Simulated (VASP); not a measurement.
Computed with PBE GGA, VASP's PBE PAW potentials (set 64) (plane waves; VASP 6.6.1).

VASP ran on this input.

### KPOINTS
```
Automatic mesh
0
Gamma
7 7 4
0 0 0
```

### POSCAR
```
Ta
1.0
  2.9545540000   0.0000000000   0.0000000000
 -1.4772770000   2.5587190000   0.0000000000
  0.0000000000   0.0000000000   4.7969960000
Ta
2
Cartesian
  0.0076818404   1.7026688539   1.1988652403
  1.4695951596   0.8560501461   3.5981307597
```

### INCAR
```
# general
SYSTEM =Ta
PREC   =Accurate
ENCUT  =300
LREAL  =.False.
LASPH  =.True.

# electronic loop
EDIFF  =1E-6
NELM   =100
ALGO   =Normal
LMAXMIX=6

# smearing
ISMEAR =-1
SIGMA  =0.05

# functional
GGA    =PE

# ions
IBRION =2
NSW    =50
ISIF   =3
EDIFFG =-0.01

# output
LWAVE  =.False.
LCHARG =.False.
```

POTCAR, in this order: Ta_pv (PBE.64 set). Program: vasp_std.

The resulting files:

### OSZICAR
```
...
DAV:   7    -0.233817347671E+02    0.32878E-06   -0.11827E-06  3041   0.926E-03
  40 F= -.23381735E+02 E0= -.23369672E+02  d E =-.160385E+00
       N       E                     dE             d eps       ncg     rms          rms(c)
DAV:   1    -0.236496198563E+02   -0.26788E+00   -0.13527E+02  2970   0.115E+02    0.541E+00
DAV:   2    -0.235222565807E+02    0.12736E+00   -0.80627E+00  3194   0.270E+01    0.263E+00
DAV:   3    -0.233287812830E+02    0.19348E+00   -0.51319E-01  4205   0.510E+00    0.919E-01
DAV:   4    -0.233294968460E+02   -0.71556E-03   -0.19703E-02  3266   0.103E+00    0.666E-01
DAV:   5    -0.233295978605E+02   -0.10101E-03   -0.14493E-03  4114   0.333E-01    0.815E-02
DAV:   6    -0.233295837332E+02    0.14127E-04   -0.11247E-04  3489   0.815E-02    0.315E-02
DAV:   7    -0.233295807646E+02    0.29686E-05   -0.13527E-05  3908   0.333E-02    0.101E-02
DAV:   8    -0.233295807876E+02   -0.22933E-07   -0.64127E-07  2350   0.685E-03
  41 F= -.23329581E+02 E0= -.23313162E+02  d E =-.108231E+00
       N       E                     dE             d eps       ncg     rms          rms(c)
DAV:   1    -0.235697663120E+02   -0.24019E+00   -0.58899E+01  2970   0.763E+01    0.369E+00
DAV:   2    -0.234772589771E+02    0.92507E-01   -0.35322E+00  3320   0.178E+01    0.168E+00
DAV:   3    -0.233945143607E+02    0.82745E-01   -0.21232E-01  4254   0.326E+00    0.517E-01
DAV:   4    -0.233941835303E+02    0.33083E-03   -0.88188E-03  3429   0.710E-01    0.360E-01
DAV:   5    -0.233942380654E+02   -0.54535E-04   -0.37922E-04  3995   0.158E-01    0.516E-02
DAV:   6    -0.233942377032E+02    0.36222E-06   -0.25818E-05  3474   0.373E-02    0.118E-02
DAV:   7    -0.233942364663E+02    0.12369E-05   -0.35561E-06  3852   0.154E-02    0.389E-03
DAV:   8    -0.233942364522E+02    0.14100E-07   -0.21766E-07  2290   0.392E-03
  42 F= -.23394236E+02 E0= -.23381381E+02  d E =-.172887E+00
       N       E                     dE             d eps       ncg     rms          rms(c)
DAV:   1    -0.234023112207E+02   -0.80748E-02   -0.36105E-01  2970   0.602E+00    0.256E-01
DAV:   2    -0.234026280638E+02   -0.31684E-03   -0.23263E-02  3145   0.149E+00    0.110E-01
DAV:   3    -0.234023470243E+02    0.28104E-03   -0.82406E-04  4269   0.228E-01    0.356E-02
DAV:   4    -0.234023396455E+02    0.73788E-05   -0.41507E-05  3454   0.475E-02    0.244E-02
DAV:   5    -0.234023414386E+02   -0.17931E-05   -0.31399E-06  3762   0.127E-02    0.293E-03
DAV:   6    -0.234023414693E+02   -0.30766E-07   -0.12837E-07  2010   0.318E-03
  43 F= -.23402341E+02 E0= -.23389719E+02  d E =-.810502E-02
       N       E                     dE             d eps       ncg     rms          rms(c)
DAV:   1    -0.234237040914E+02   -0.21363E-01   -0.32554E+00  2970   0.181E+01    0.765E-01
DAV:   2    -0.234266874978E+02   -0.29834E-02   -0.20684E-01  3152   0.443E+00    0.332E-01
DAV:   3    -0.234240837696E+02    0.26037E-02   -0.74180E-03  4226   0.687E-01    0.106E-01
DAV:   4    -0.234240084730E+02    0.75297E-04   -0.38554E-04  3518   0.147E-01    0.746E-02
DAV:   5    -0.234240169256E+02   -0.84526E-05   -0.27342E-05  4040   0.379E-02    0.759E-03
DAV:   6    -0.234240168143E+02    0.11131E-06   -0.10265E-06  2389   0.850E-03
  44 F= -.23424017E+02 E0= -.23411997E+02  d E =-.297804E-01
       N       E                     dE             d eps       ncg     rms          rms(c)
DAV:   1    -0.234548064494E+02   -0.30790E-01   -0.13108E+01  2970   0.361E+01    0.156E+00
DAV:   2    -0.234650347298E+02   -0.10228E-01   -0.81681E-01  3117   0.880E+00    0.679E-01
DAV:   3    -0.234541980284E+02    0.10837E-01   -0.31187E-02  4161   0.139E+00    0.210E-01
DAV:   4    -0.234539639080E+02    0.23412E-03   -0.14303E-03  3497   0.286E-01    0.150E-01
DAV:   5    -0.234539935203E+02   -0.29612E-04   -0.10037E-04  4065   0.762E-02    0.140E-02
DAV:   6    -0.234539928393E+02    0.68096E-06   -0.41489E-06  3381   0.168E-02
  45 F= -.23453993E+02 E0= -.23441467E+02  d E =-.597564E-01
       N       E                     dE             d eps       ncg     rms          rms(c)
DAV:   1    -0.234536045379E+02    0.38898E-03   -0.53246E+01  2970   0.728E+01    0.318E+00
DAV:   2    -0.234977400844E+02   -0.44136E-01   -0.32214E+00  3201   0.174E+01    0.143E+00
DAV:   3    -0.234519993261E+02    0.45741E-01   -0.12683E-01  4144   0.281E+00    0.413E-01
DAV:   4    -0.234514156377E+02    0.58369E-03   -0.50732E-03  3377   0.560E-01    0.299E-01
DAV:   5    -0.234515195075E+02   -0.10387E-03   -0.47126E-04  4025   0.181E-01    0.317E-02
DAV:   6    -0.234515164325E+02    0.30751E-05   -0.20675E-05  3496   0.388E-02    0.152E-02
DAV:   7    -0.234515154225E+02    0.10100E-05   -0.26943E-06  3488   0.143E-02    0.433E-03
DAV:   8    -0.234515153629E+02    0.59604E-07   -0.13842E-07  2080   0.327E-03
  46 F= -.23451515E+02 E0= -.23437222E+02  d E =-.572789E-01
       N       E                     dE             d eps       ncg     rms          rms(c)
DAV:   1    -0.234606824445E+02   -0.91670E-02   -0.15827E+01  2970   0.405E+01    0.180E+00
DAV:   2    -0.234769106105E+02   -0.16228E-01   -0.10496E+00  3138   0.998E+00    0.730E-01
DAV:   3    -0.234652742436E+02    0.11636E-01   -0.34949E-02  4133   0.153E+00    0.214E-01
DAV:   4    -0.234650198083E+02    0.25444E-03   -0.16043E-03  3475   0.298E-01    0.146E-01
DAV:   5    -0.234650368273E+02   -0.17019E-04   -0.12259E-04  4022   0.858E-02    0.182E-02
DAV:   6    -0.234650365542E+02    0.27311E-06   -0.43420E-06  3275   0.178E-02
  47 F= -.23465037E+02 E0= -.23451766E+02  d E =-.708001E-01
       N       E                     dE             d eps       ncg     rms          rms(c)
DAV:   1    -0.235276236730E+02   -0.62587E-01   -0.15870E+00  2970   0.115E+01    0.908E-01
DAV:   2    -0.235075985044E+02    0.20025E-01   -0.65470E-02  3383   0.227E+00    0.410E-01
DAV:   3    -0.235022959198E+02    0.53026E-02   -0.17269E-02  4080   0.794E-01    0.134E-01
DAV:   4    -0.235023307278E+02   -0.34808E-04   -0.41943E-04  3257   0.173E-01    0.102E-01
DAV:   5    -0.235023321683E+02   -0.14406E-05   -0.21268E-05  4188   0.405E-02    0.128E-02
DAV:   6    -0.235023320004E+02    0.16794E-06   -0.12138E-06  2525   0.834E-03
  48 F= -.23502332E+02 E0= -.23489659E+02  d E =-.372954E-01
       N       E                     dE             d eps       ncg     rms          rms(c)
DAV:   1    -0.237901231849E+02   -0.28779E+00   -0.14335E+01  2970   0.346E+01    0.255E+00
DAV:   2    -0.236364196694E+02    0.15370E+00   -0.52022E-01  3432   0.660E+00    0.120E+00
DAV:   3    -0.235872795404E+02    0.49140E-01   -0.13556E-01  4016   0.248E+00    0.398E-01
DAV:   4    -0.235876505965E+02   -0.37106E-03   -0.41035E-03  3265   0.538E-01    0.309E-01
DAV:   5    -0.235876727461E+02   -0.22150E-04   -0.15659E-04  4222   0.958E-02    0.366E-02
DAV:   6    -0.235876727200E+02    0.26120E-07   -0.92268E-06  3334   0.228E-02
  49 F= -.23587673E+02 E0= -.23577068E+02  d E =-.122636E+00
       N       E                     dE             d eps       ncg     rms          rms(c)
DAV:   1    -0.243082550078E+02   -0.72058E+00   -0.57218E+01  2970   0.696E+01    0.492E+00
DAV:   2    -0.237596154349E+02    0.54864E+00   -0.19905E+00  3621   0.129E+01    0.229E+00
DAV:   3    -0.235844494393E+02    0.17517E+00   -0.42025E-01  4106   0.457E+00    0.774E-01
DAV:   4    -0.235855581305E+02   -0.11087E-02   -0.15426E-02  3351   0.991E-01    0.586E-01
DAV:   5    -0.235855985817E+02   -0.40451E-04   -0.90343E-04  4190   0.231E-01    0.846E-02
DAV:   6    -0.235856014667E+02   -0.28850E-05   -0.35655E-05  3461   0.488E-02    0.207E-02
DAV:   7    -0.235856002790E+02    0.11878E-05   -0.70662E-06  3888   0.254E-02    0.313E-03
DAV:   8    -0.235856002800E+02   -0.99317E-09   -0.24316E-07  2262   0.487E-03
  50 F= -.23585600E+02 E0= -.23576743E+02  d E =-.120564E+00
```

OUTCAR:
```
------------------------ aborting loop because EDIFF is reached ----------------------------------------
  FORCE on cell =-STRESS in cart. coord.  units (eV):
  Direction    XX          YY          ZZ          XY          YZ          ZX
  --------------------------------------------------------------------------------------
  Total       -0.2838970     -1.7297853      0.3088898     -0.7176993     -0.0120384      0.0222226
  in kB      -12.3037556    -74.9668314     13.3869151    -31.1042301     -0.5217309      0.9631025
  external PRESSURE =     -24.6278907 kB  Pullay stress =       0.0000000 kB
  volume of cell :       36.97
      direct lattice vectors                 reciprocal lattice vectors
     2.869528561 -0.237403836 -0.002042993     0.364787170  0.196992952  0.000157255
    -1.588267486  2.941116842  0.001986428     0.029445076  0.355908026 -0.000217930
    -0.003656166  0.003110119  4.585229827     0.000149778 -0.000066416  0.218091741
 POSITION                                       TOTAL-FORCE (eV/Angst)
 -----------------------------------------------------------------------------------
      0.22806      2.12935      1.14777         0.300699     -0.631987      0.000405
      1.04954      0.57748      3.43740        -0.300699      0.631987     -0.000405
 -----------------------------------------------------------------------------------
    total drift:                                0.000000      0.000000     -0.000000
  FREE ENERGIE OF THE ION-ELECTRON SYSTEM (eV)
  ---------------------------------------------------
  free  energy   TOTEN  =       -23.5856002800 eV

  energy  without entropy=      -23.5678851720  energy(sigma->0) =      -23.57674273
```
(Selected blocks of OUTCAR.)

### CONTCAR
```
Ta
   1.00000000000000
     2.8695285613732731   -0.2374038359911142   -0.0020429928609943
    -1.5882674861126174    2.9411168422353140    0.0019864276714407
    -0.0036561659987958    0.0031101192489805    4.5852298265873026
  Ta
     2
Direct
     0.5028414185852615    0.7643166544896989    0.2502120011224719
     0.4971585814147380    0.2356833455103005    0.7497879988775273
```

File stdout:
```
...
 search vector abs. value=  0.339E+00
 bond charge predicted
       N       E                     dE             d eps       ncg     rms          rms(c)
DAV:   1    -0.235276236730E+02   -0.62587E-01   -0.15870E+00  2970   0.115E+01    0.908E-01
DAV:   2    -0.235075985044E+02    0.20025E-01   -0.65470E-02  3383   0.227E+00    0.410E-01
DAV:   3    -0.235022959198E+02    0.53026E-02   -0.17269E-02  4080   0.794E-01    0.134E-01
DAV:   4    -0.235023307278E+02   -0.34808E-04   -0.41943E-04  3257   0.173E-01    0.102E-01
DAV:   5    -0.235023321683E+02   -0.14406E-05   -0.21268E-05  4188   0.405E-02    0.128E-02
DAV:   6    -0.235023320004E+02    0.16794E-06   -0.12138E-06  2525   0.834E-03
  48 F= -.23502332E+02 E0= -.23489659E+02  d E =-.372954E-01
 ZBRENT: can't locate minimum, use default step
 trial-energy change:   -0.037295  1 .order   -0.037275   -0.039549   -0.035002
 step:   0.6247(harm=  1.3584)  dis= 0.02210  next Energy=   -23.637034 (dE=-0.172E+00)
 bond charge predicted
       N       E                     dE             d eps       ncg     rms          rms(c)
DAV:   1    -0.237901231849E+02   -0.28779E+00   -0.14335E+01  2970   0.346E+01    0.255E+00
DAV:   2    -0.236364196694E+02    0.15370E+00   -0.52022E-01  3432   0.660E+00    0.120E+00
DAV:   3    -0.235872795404E+02    0.49140E-01   -0.13556E-01  4016   0.248E+00    0.398E-01
DAV:   4    -0.235876505965E+02   -0.37106E-03   -0.41035E-03  3265   0.538E-01    0.309E-01
DAV:   5    -0.235876727461E+02   -0.22150E-04   -0.15659E-04  4222   0.958E-02    0.366E-02
DAV:   6    -0.235876727200E+02    0.26120E-07   -0.92268E-06  3334   0.228E-02
  49 F= -.23587673E+02 E0= -.23577068E+02  d E =-.122636E+00
 curvature:  -0.57 expect dE=-0.692E-01 dE for cont linesearch -0.292E-01
 ZBRENT: increasing intervall
 opt :   1.5618  next Energy=   -23.624473 (dE=-0.159E+00)
 bond charge predicted
       N       E                     dE             d eps       ncg     rms          rms(c)
DAV:   1    -0.243082550078E+02   -0.72058E+00   -0.57218E+01  2970   0.696E+01    0.492E+00
DAV:   2    -0.237596154349E+02    0.54864E+00   -0.19905E+00  3621   0.129E+01    0.229E+00
DAV:   3    -0.235844494393E+02    0.17517E+00   -0.42025E-01  4106   0.457E+00    0.774E-01
DAV:   4    -0.235855581305E+02   -0.11087E-02   -0.15426E-02  3351   0.991E-01    0.586E-01
DAV:   5    -0.235855985817E+02   -0.40451E-04   -0.90343E-04  4190   0.231E-01    0.846E-02
DAV:   6    -0.235856014667E+02   -0.28850E-05   -0.35655E-05  3461   0.488E-02    0.207E-02
DAV:   7    -0.235856002790E+02    0.11878E-05   -0.70662E-06  3888   0.254E-02    0.313E-03
DAV:   8    -0.235856002800E+02   -0.99317E-09   -0.24316E-07  2262   0.487E-03
  50 F= -.23585600E+02 E0= -.23576743E+02  d E =-.120564E+00
 curvature:  -0.72 expect dE=-0.107E+00 dE for cont linesearch -0.382E-01
 ZBRENT: bracketing found
 ZBRENT: interpolating
 opt :   1.0890  next Energy=   -23.618243 (dE=-0.153E+00)
```

Convergence was not reached.

The run did not end as a converged relaxation. At this cut-off the stress carries a Pulay error, which pulls relaxed volumes low.

The structure was generated: Ta was put into an ordered model structure, which need not be its known phase. In the starting cell atoms are displaced from their ideal sites. This run relaxes it. Symmetry was kept, so distortions that lower it aren't found. The k-mesh is coarse (spacing up to 0.37 per Å, 2π included), so the numbers may not be converged in it. The run is one of a series of settings (EDIFFG = -0.01, IBRION = 2, ISIF = 3, NSW = 50 against the base run), some of them coarse on purpose.
